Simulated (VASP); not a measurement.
Level of theory: PBEsol GGA, VASP's PBE PAW potentials (set 64) (plane waves; VASP 6.6.1).

Input for VASP

### POSCAR
```
BN
1
    2.5425746344     0.0000000000     0.0000000000
   -1.2712873172     2.2019343036     0.0000000000
    0.0000000000     0.0000000000     4.2054549576
B N
2 2
Direct
  0.6666670000   0.3333330000   1.0091954389
  0.3333330000   0.6666670000   0.5091954389
  0.6666670000   0.3333330000   0.6158045611
  0.3333330000   0.6666670000   0.1158045611
```

File KPOINTS:
```
Automatic mesh
0
Gamma
11 11 6
0 0 0
```

### INCAR
```
! general
SYSTEM  =BN
PREC    =Accurate
ENCUT   =520   ! plane-wave cut-off (eV)
LREAL   =.False.
LASPH   =.True.   ! aspherical one-centre terms

! electronic loop
EDIFF   =1E-7   ! SCF stop (eV)
NELM    =100
ALGO    =Normal

! smearing
ISMEAR  =0   ! Gaussian
SIGMA   =0.01

! functional
GGA     =PS   ! PBEsol

! ions
ISIF    =2

! output
LWAVE   =.False.
LCHARG  =.False.

! other
LCALCPOL=.True.
DIPOL   =0.123 0.137 0.151
```

POTCAR, in this order: B N (PBE.64 set). Program: vasp_std.

The resulting files:

**OUTCAR**
```
 ion  position               nearest neighbor table
   1  0.667  0.333  0.009-   4 1.53   4 1.53   4 1.53   3 1.65
   2  0.333  0.667  0.509-   3 1.53   3 1.53   3 1.53   4 1.65
   3  0.667  0.333  0.616-   2 1.53   2 1.53   2 1.53   1 1.65
   4  0.333  0.667  0.116-   1 1.53   1 1.53   1 1.53   2 1.65
  LATTYP: Found a hexagonal cell.
 ALAT       =     2.5425746344
 C/A-ratio  =     1.6540143604
 Subroutine PRICEL returns:
 Original cell was already a primitive cell.
 Subroutine GETGRP returns: Found 12 space group operations
The static configuration has the point symmetry C_3v.
 The point group associated with its full space group is C_6v.
The dynamic configuration has the point symmetry C_3v.
 Subroutine INISYM returns: Found 12 space group operations
 Subroutine IBZKPT returns following result:
 Found     64 irreducible k-points:

 Following reciprocal coordinates:
            Coordinates               Weight
  0.000000  0.000000  0.000000      1.000000
  0.090909  0.000000  0.000000      6.000000
  0.181818  0.000000  0.000000      6.000000
  0.272727  0.000000  0.000000      6.000000
  0.363636  0.000000  0.000000      6.000000
  0.454545  0.000000  0.000000      6.000000
  0.090909  0.090909  0.000000      6.000000
  0.181818  0.090909  0.000000     12.000000
  0.272727  0.090909  0.000000     12.000000
  0.363636  0.090909  0.000000     12.000000
  0.454545  0.090909  0.000000      6.000000
  0.181818  0.181818  0.000000      6.000000
  0.272727  0.181818  0.000000     12.000000
  0.363636  0.181818  0.000000     12.000000
  0.272727  0.272727  0.000000      6.000000
  0.363636  0.272727  0.000000      6.000000
  0.000000  0.000000  0.166667      2.000000
  0.090909  0.000000  0.166667     12.000000
  0.181818  0.000000  0.166667     12.000000
  0.272727  0.000000  0.166667     12.000000
...
```

**OSZICAR**
```
       N       E                     dE             d eps       ncg     rms          rms(c)
DAV:   1     0.482398338127E+02    0.48240E+02   -0.87524E+03  1536   0.130E+03
DAV:   2    -0.359643798298E+02   -0.84204E+02   -0.78906E+02  2144   0.273E+02
DAV:   3    -0.384428771196E+02   -0.24785E+01   -0.24681E+01  2028   0.481E+01
DAV:   4    -0.384566292409E+02   -0.13752E-01   -0.13743E-01  1888   0.368E+00
DAV:   5    -0.384567795737E+02   -0.15033E-03   -0.15030E-03  1968   0.362E-01    0.942E+00
DAV:   6    -0.367068370134E+02    0.17499E+01   -0.44465E+00  1876   0.174E+01    0.460E+00
DAV:   7    -0.365363743036E+02    0.17046E+00   -0.22876E-01  1836   0.460E+00    0.269E+00
DAV:   8    -0.364942827018E+02    0.42092E-01   -0.69258E-02  1756   0.235E+00    0.213E-01
DAV:   9    -0.364935113018E+02    0.77140E-03   -0.22547E-03  1936   0.493E-01    0.117E-01
DAV:  10    -0.364935803607E+02   -0.69059E-04   -0.21242E-04  1868   0.146E-01    0.221E-02
DAV:  11    -0.364935796842E+02    0.67652E-06   -0.31796E-05  1904   0.505E-02    0.115E-02
DAV:  12    -0.364935807851E+02   -0.11009E-05   -0.29926E-06  1864   0.179E-02    0.201E-03
DAV:  13    -0.364935808571E+02   -0.71956E-07   -0.13287E-07  1336   0.392E-03
   1 F= -.36493581E+02 E0= -.36493581E+02  d E =-.288487E-48
```

OUTCAR:
```
------------------------ aborting loop because EDIFF is reached ----------------------------------------
  FORCE on cell =-STRESS in cart. coord.  units (eV):
  Direction    XX          YY          ZZ          XY          YZ          ZX
  --------------------------------------------------------------------------------------
  Total        0.3253838      0.3253838      0.3868013      0.0000000     -0.0000000     -0.0000000
  in kB       22.1419286     22.1419302     26.3213044      0.0000000     -0.0000000     -0.0000000
  external PRESSURE =      23.5350544 kB  Pullay stress =       0.0000000 kB
  volume of cell :       23.54
      direct lattice vectors                 reciprocal lattice vectors
     2.542574634  0.000000000  0.000000000     0.393302122  0.227073078  0.000000000
    -1.271287317  2.201934304  0.000000000     0.000000000  0.454146156  0.000000000
     0.000000000  0.000000000  4.205454958     0.000000000  0.000000000  0.237786401
 POSITION                                       TOTAL-FORCE (eV/Angst)
 -----------------------------------------------------------------------------------
      1.27129      0.73398      0.03867        -0.000000     -0.000000     -1.547596
     -0.00000      1.46796      2.14140        -0.000000      0.000000     -1.547596
      1.27129      0.73398      2.58974        -0.000000     -0.000000      1.547596
     -0.00000      1.46796      0.48701         0.000000      0.000000      1.547596
 -----------------------------------------------------------------------------------
    total drift:                                0.000066     -0.000038      0.000130
  FREE ENERGIE OF THE ION-ELECTRON SYSTEM (eV)
  ---------------------------------------------------
  free  energy   TOTEN  =       -36.4935808571 eV

  energy  without entropy=      -36.4935808571  energy(sigma->0) =      -36.49358086

            Ionic dipole moment: p[ion]=(    -2.21713    -4.82664    11.76358 ) |e| Angst

 Total electronic dipole moment: p[elc]=(     0.00000    -0.00000     0.49691 ) |e| Angst
```
(Selected blocks of OUTCAR.)

The structure comes from a computed database's BN entry (P6_3mc); how it stands against other phases isn't given here. It was relaxed first.
